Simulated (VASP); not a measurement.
# AlTe2 (P4/mmm) in VASP: a series of runs

The runs below take AlTe2 through single point, relaxation of cell and atoms, with PBE.

Program: VASP 6.6.1. These are calculated values, not measurements. Logs are shortened: lines on timing, memory, paths and dates and some standing lists are left out, and cuts for length are marked.

## (1) The crystal as given

The structure is tetragonal, space group P4/mmm (No. 123). Conventional cell: a = 4.698 Å, b = 4.698 Å, c = 3.924 Å, α = 90.00°, β = 90.00°, γ = 90.00°. Al (site symmetry 4/mmm) has 8 Te at 3.06 Å as nearest neighbours. Around Te (site symmetry mmm) lie 4 Al at 3.06 Å and 4 Te at 3.32 Å.

The cell was built by a generator and needn't be a form met in nature.

## (2) Single point, PBE

The input, INCAR:

```
ALGO = Fast ; EDIFF = 1E-6
ENCUT = 520 ; GGA = PE
ISIF = 2 ; ISMEAR = 0
LASPH = T ; LCHARG = F
LREAL = F ; LWAVE = F
NBANDS = 14 ; NELM = 60
PREC = Accurate ; SIGMA = 0.1
```

The input, KPOINTS:

```
k-points
0
Gamma
  10 10 12
```

The input, POSCAR:

```
AlTe2
1.0
    4.6982069263      0.0000000000      0.0000000000
    0.0000000000      4.6982069263      0.0000000000
    0.0000000000      0.0000000000      3.9235049513
Al Te
1 2
Direct
    0.5000000000      0.5000000000      0.5000000000
    0.0000000000      0.5000000000      0.0000000000
    0.5000000000      0.0000000000      0.0000000000
```

Potentials or basis: VASP PAW PBE potentials, release 64 (Al, Te).

Command:

```sh
> cat potpaw_PBE.64/Al/POTCAR potpaw_PBE.64/Te/POTCAR > POTCAR
> mpirun -np 1 vasp_std > vasp.out
```

OUTCAR:

```text
EDIFF = 1E-6
   ENCUT = 520
   GGA = PE
   ISIF = 2
   ISMEAR = 0
   LASPH = T
   LREAL = F
   NELM = 60
   PREC = Accurate

 ion  position               nearest neighbor table
   1  0.500  0.500  0.500-   2 3.06   3 3.06   2 3.06   3 3.06   3 3.06   3 3.06   2 3.06   2 3.06

   2  0.000  0.500  0.000-   1 3.06   1 3.06   1 3.06   1 3.06   3 3.32   3 3.32   3 3.32   3 3.32

   3  0.500  0.000  0.000-   1 3.06   1 3.06   1 3.06   1 3.06   2 3.32   2 3.32   2 3.32   2 3.32

  LATTYP: Found a simple tetragonal cell.
 ALAT       =     4.6982069263
 C/A-ratio  =     0.8351068850

  Lattice vectors:

 A1 = (   4.6982069263,   0.0000000000,   0.0000000000)
 A2 = (   0.0000000000,   4.6982069263,   0.0000000000)
 A3 = (   0.0000000000,   0.0000000000,   3.9235049513)

Analysis of symmetry for initial positions (statically):
=====================================================================
 Subroutine PRICEL returns:
 Original cell was already a primitive cell.

 Routine SETGRP: Setting up the symmetry group for a
 simple tetragonal supercell.

 Subroutine GETGRP returns: Found 16 space group operations
 (whereof 16 operations were pure point group operations)
 out of a pool of 16 trial point group operations.

The static configuration has the point symmetry D_4h.

Analysis of symmetry for dynamics (positions and initial velocities):
=====================================================================
 Subroutine PRICEL returns:
 Original cell was already a primitive cell.

 Routine SETGRP: Setting up the symmetry group for a
 simple tetragonal supercell.

 Subroutine GETGRP returns: Found 16 space group operations
 (whereof 16 operations were pure point group operations)
 out of a pool of 16 trial point group operations.

The dynamic configuration has the point symmetry D_4h.

 Subroutine INISYM returns: Found 16 space group operations
 (whereof 16 operations are pure point group operations),
 and found     1 'primitive' translations

----------------------------------------------------------------------------------------

                                     Primitive cell

  volume of cell :      86.6041

  direct lattice vectors                    reciprocal lattice vectors
     4.698206926  0.000000000  0.000000000     0.212847160  0.000000000  0.000000000
     0.000000000  4.698206926  0.000000000     0.000000000  0.212847160  0.000000000
     0.000000000  0.000000000  3.923504951     0.000000000  0.000000000  0.254874153

  length of vectors
     4.698206926  4.698206926  3.923504951     0.212847160  0.212847160  0.254874153
[... 99 lines left out ...]
   EFERMI_NEDOS =   21; number of points for ismear=-14 and -15
   IALGO  =     68    algorithm
   IMIX   =      4    mixing-type and parameters
     AMIX     =   0.40;   BMIX     =  1.00
     AMIX_MAG =   1.60;   BMIX_MAG =  1.00
  volume/ion in A,a.u.               =      28.87       194.81
  Fermi-wavevector in a.u.,A,eV,Ry     =   0.912555  1.724479 11.330344  0.832757
  Thomas-Fermi vector in A             =   2.036964
   LORBIT       =      0    0 simple, 1 ext, 2 COOP (PROOUT), +10 PAW based schemes
   GGA     = PE    functional components
   LHFCALC =     F    Hartree Fock is set to
   AEXX    =    0.0000 exact exchange contribution
   IVDW    =     0    specifies the selected vdW correction
   LEPSILON=     F    determine dielectric tensor
   LRPA    =     F    only Hartree local field effects (RPA)
 non-spin polarized calculation
 RMM-DIIS sequential band-by-band and
 Gauss-broadening in eV      SIGMA  =   0.10
  energy-cutoff  :      520.00
  volume of cell :       86.60
 maximum number of plane-waves:      2360
 NGX is ok and might be reduce to    36
   NGX = 17   NGY = 17   NGZ = 15

 number of electron      14.9999999 magnetization

 Free energy of the ion-electron system (eV)
  ---------------------------------------------------
  ext. energy  EPLUGINS =         0.00000000
  ---------------------------------------------------
  free energy    TOTEN  =        -9.67752173 eV

  energy without entropy =       -9.67113168  energy(sigma->0) =       -9.67432671

 E-fermi :   6.2642     XC(G=0):  -9.1956

 val. band max:        6.2452525228   @ k =   0.2000   0.1000   0.1667
 cond. band min:       6.2749633473   @ k =   0.2000   0.0000   0.0000
 fundamental gap:      0.0297108245
 Fermi energy:         6.2642303431

 k-point     1 :       0.0000    0.0000    0.0000
  band No.  band energies     occupation
      1      -6.9663      2.00000
      2      -3.6494      2.00000
      3       1.5337      2.00000
      4       1.5337      2.00000
      5       3.6704      2.00000
      6       3.6986      2.00000
      7       6.7098      0.00000
      8       6.7098      0.00000
      9       6.9167      0.00000
     10       8.1631      0.00000
     11      11.1966      0.00000
     12      11.7209      0.00000
     13      11.8835      0.00000
     14      11.8837      0.00000
[... 377 lines left out ...]
      1      -6.7057      2.00000
      2      -4.0833      2.00000
      3       1.4346      2.00000
      4       1.8297      2.00000
      5       3.1752      2.00000
      6       4.8357      2.00000
      7       5.7710      2.00000
      8       6.1636      1.84532
      9       6.4386      0.01368
     10       8.9876      0.00000
     11      10.2164      0.00000
     12      11.1020      0.00000
     13      11.6234      0.00000
     14      12.6432      0.00000

 [... further k-points ...]

------------------------ aborting loop because EDIFF is reached ----------------------------------------

  FORCE on cell =-STRESS in cart. coord.  units (eV):
  Direction    XX          YY          ZZ          XY          YZ          ZX
  --------------------------------------------------------------------------------------
  -------------------------------------------------------------------------------------
  Total       -0.0053734     -0.0053734      0.0031019      0.0000000      0.0000000      0.0000000
  in kB       -0.0994081     -0.0994081      0.0573858      0.0000000      0.0000000      0.0000000
  external PRESSURE =      -0.0471435 kB  Pullay stress =       0.0000000 kB

 VOLUME and BASIS-vectors are now :
 -----------------------------------------------------------------------------
  energy-cutoff  :      520.00
  volume of cell :       86.60
      direct lattice vectors                 reciprocal lattice vectors
     4.698206926  0.000000000  0.000000000     0.212847160  0.000000000  0.000000000
     0.000000000  4.698206926  0.000000000     0.000000000  0.212847160  0.000000000
     0.000000000  0.000000000  3.923504951     0.000000000  0.000000000  0.254874153

 POSITION                                       TOTAL-FORCE (eV/Angst)
 -----------------------------------------------------------------------------------
      2.34910      2.34910      1.96175         0.000000      0.000000      0.000000
      0.00000      2.34910      0.00000         0.000000      0.000000      0.000000
      2.34910      0.00000      0.00000         0.000000      0.000000      0.000000
 -----------------------------------------------------------------------------------
    total drift:                               -0.000000      0.000000     -0.000000

  FREE ENERGIE OF THE ION-ELECTRON SYSTEM (eV)
  ---------------------------------------------------
  free  energy   TOTEN  =        -9.6775217335 eV

  energy  without entropy=       -9.6711316766  energy(sigma->0) =       -9.67432671
```

It took 71 s on 1 thread of Intel Xeon Platinum 8488C (Sapphire Rapids), shared host; peak memory 0.31 GiB.

What came out:

| Quantity | Value |
| --- | --- |
| Free energy | -9.6775 eV |
| Pressure | 0.0 GPa |
| Band gap on the k mesh | none (metal or under the smearing width) |

## (3) Relaxation of cell and atoms, PBE

The input, INCAR:

```
SYSTEM = AlTe2
PREC     = Accurate       ! precision mode
ENCUT    = 600            ! plane-wave cutoff, eV
EDIFF    = 1E-6           ! SCF threshold, eV
ISMEAR   = 0              ! smearing method
SIGMA    = 0.1            ! smearing width, eV
LREAL    = .FALSE.        ! projectors in reciprocal space
LASPH    = .TRUE.         ! aspherical terms in the spheres
NELM     = 80             ! most SCF steps
ALGO     = Fast           ! electronic algorithm
ISIF     = 3              ! what is computed and relaxed
LWAVE    = .FALSE.        ! write WAVECAR
LCHARG   = .FALSE.        ! write CHGCAR
GGA      = PE             ! functional
IBRION   = 2              ! ionic algorithm
NSW      = 100            ! ionic steps
EDIFFG   = -0.01          ! ionic threshold
```

The input, KPOINTS:

```
Automatic mesh
0
G
  10 10 12
  0 0 0
```

The input, POSCAR:

```
AlTe2
1.0
    4.7132291902      0.0000000000      0.0000000000
    0.0000000000      4.7132291902      0.0000000000
    0.0000000000      0.0000000000      3.9025045419
Al Te
1 2
Direct
    0.5000000000      0.5000000000      0.5000000000
    0.0000000000      0.5000000000      0.0000000000
    0.5000000000      0.0000000000      0.0000000000
```

Potentials or basis: VASP PAW PBE potentials, release 64 (Al, Te).

Command:

```sh
> cat potpaw_PBE.64/Al/POTCAR potpaw_PBE.64/Te/POTCAR > POTCAR
> mpirun -np 1 vasp_std > vasp.out
```

It took 3.1 min on 1 thread of Intel Xeon Platinum 8488C (Sapphire Rapids), shared host; peak memory 0.36 GiB.

Results (log left out):

* Free energy: -9.6776 eV
* Relaxed volume: 28.86 Å³/atom
* Relaxed cell: a = 4.698 Å, b = 4.698 Å, c = 3.923 Å, α = 90.00°, β = 90.00°, γ = 90.00°
* Space group after relaxing (to 0.05 Å): P4/mmm (No. 123)
* Energy gained by relaxing: 0.4 meV/atom
* Ionic steps: 4
* Pressure after relaxing: 0.0 GPa
* Band gap on the k mesh: none (metal or under the smearing width)

The path:
```tsv
step	energy change (eV)	largest force (eV/Å)	pressure (GPa)	volume (Å³)
1	0.0000	0.0000	-0.12	86.69
2	-0.0010	0.0000	0.08	86.41
3	-0.0010	0.0000	0.11	86.36
4	-0.0011	0.0000	0.00	86.58
```

Final structure:
```
Al Te
1.0
     4.69803    0.00000    0.00000
     0.00000    4.69803    0.00000
     0.00000    0.00000    3.92291
Al Te
1 2
Cartesian
  2.3490 2.3490 1.9615
  0.0000 2.3490 3.9229
  2.3490 0.0000 0.0000
```

Levels at points of the mesh, in eV from the Fermi level:
```csv
k point,band 4,band 5,band 6,band 7,band 8,band 9,band 10,band 11
"(0.00, 0.00, 0.00)",-4.73,-2.59,-2.57,0.45,0.45,0.65,1.90,4.93
"(0.50, 0.00, 0.00)",-3.63,-2.26,-2.04,-1.47,-0.93,0.94,2.33,4.64
"(0.50, 0.50, 0.00)",-5.20,-0.79,-0.79,1.37,1.67,1.97,2.26,2.59
"(0.00, 0.00, 0.50)",-3.87,-3.87,-2.36,0.58,0.78,0.78,1.09,1.09
"(0.50, 0.00, 0.50)",-4.59,-3.12,-2.58,-1.68,-1.45,0.15,1.19,4.98
"(0.50, 0.50, 0.50)",-4.56,-4.37,-4.37,-4.10,1.89,2.05,2.61,6.79
```

The run has no spin-orbit coupling, so splittings on Te are missing.

## (4) Single point, PBE

This run uses another cell than the first one, of 19.97 Å³/atom, 0.692 times its volume.

The input, INCAR:

```
ALGO = Normal
EDIFF = 1E-7
ENCUT = 520
GGA = PE
ISIF = 2
ISMEAR = 0
LASPH = True
LCHARG = True
LELF = True
LREAL = False
LVHAR = True
LWAVE = False
NBANDS = 14
NELM = 80
PREC = Accurate
SIGMA = 0.1
```

The input, KPOINTS:

```
k-points
0
Gamma
  4 4 6
```

The input, POSCAR:

```
AlTe2
1.0
    4.4347432100      0.0000000000      0.0000000000
    0.0000000000      4.4347432100      0.0000000000
    0.0000000000      0.0000000000      3.0458911000
Al Te
1 2
Direct
    0.5000000000      0.5000000000      0.5000000000
    0.0000000000      0.5000000000      0.0000000000
    0.5000000000      0.0000000000      0.0000000000
```

Command:

```sh
> cat potpaw_PBE.64/Al/POTCAR potpaw_PBE.64/Te/POTCAR > POTCAR
> mpirun -np 1 vasp_std > vasp.out
```

Run time: 11 s. Hardware: 1 thread of Intel Xeon Platinum 8488C (Sapphire Rapids), shared host; peak memory 0.18 GiB.

Results (log left out):

| Property | Result |
| --- | --- |
| Free energy | -7.2573 eV |
| Pressure | 37.3 GPa |
| Band gap on the k mesh | none (metal or under the smearing width) |

Stress tensor (GPa, compression positive):
```
34.72  0.00  0.00
 0.00 34.72  0.00
 0.00  0.00 42.40
```

Levels at points of the mesh, in eV from the Fermi level:
| k point | band 3 | band 4 | band 5 | band 6 | band 7 | band 8 | band 9 | band 10 | band 11 | band 12 |
| --- | --- | --- | --- | --- | --- | --- | --- | --- | --- | --- |
| (0.00, 0.00, 0.00) | -7.13 | -7.13 | -2.94 | -0.54 | -0.54 | -0.25 | 3.33 | 3.70 | 3.88 | 4.70 |
| (0.50, 0.00, 0.00) | -6.37 | -6.00 | -3.86 | -3.32 | 1.10 | 1.67 | 3.22 | 3.89 | 4.76 | 6.45 |
| (0.50, 0.50, 0.00) | -10.80 | -7.36 | 0.15 | 1.83 | 1.83 | 2.08 | 4.68 | 4.68 | 5.04 | 5.60 |
| (0.00, 0.00, 0.50) | -8.66 | -5.00 | -4.77 | -4.77 | -0.23 | -0.21 | -0.21 | 1.55 | 1.55 | 2.20 |
| (0.50, 0.00, 0.50) | -8.00 | -7.26 | -3.61 | -3.45 | -1.72 | -1.05 | -0.31 | 0.32 | 3.74 | 3.93 |
| (0.50, 0.50, 0.50) | -8.12 | -7.03 | -7.03 | -5.21 | -4.44 | 0.42 | 2.78 | 3.93 | 7.51 | 7.51 |

Caveat: the pressure on the cell as given is tens of GPa. The run has no spin-orbit coupling, so splittings on Te are missing.

## (5) The runs side by side

```tsv
task	cell	k mesh	cutoff (eV)	gap on the mesh (eV)	pressure (GPa)
single point	P4/mmm, 28.87 Å³/atom	10 × 10 × 12	520	none	0.0
relaxation of cell and atoms	relaxed	10 × 10 × 12	600	none	0.0
single point	P4/mmm, 19.97 Å³/atom	4 × 4 × 6	520	none	37.3
```

Alike in all rows: level PBE; potentials or basis VASP PAW PBE potentials, release 64 (Al, Te); no spin polarisation; smearing gaussian 0.1 eV.

Caveats: the pressure on the cell as given is tens of GPa (some runs).

Total energies depend on the potentials used, so only differences within one code and one set of settings carry meaning.
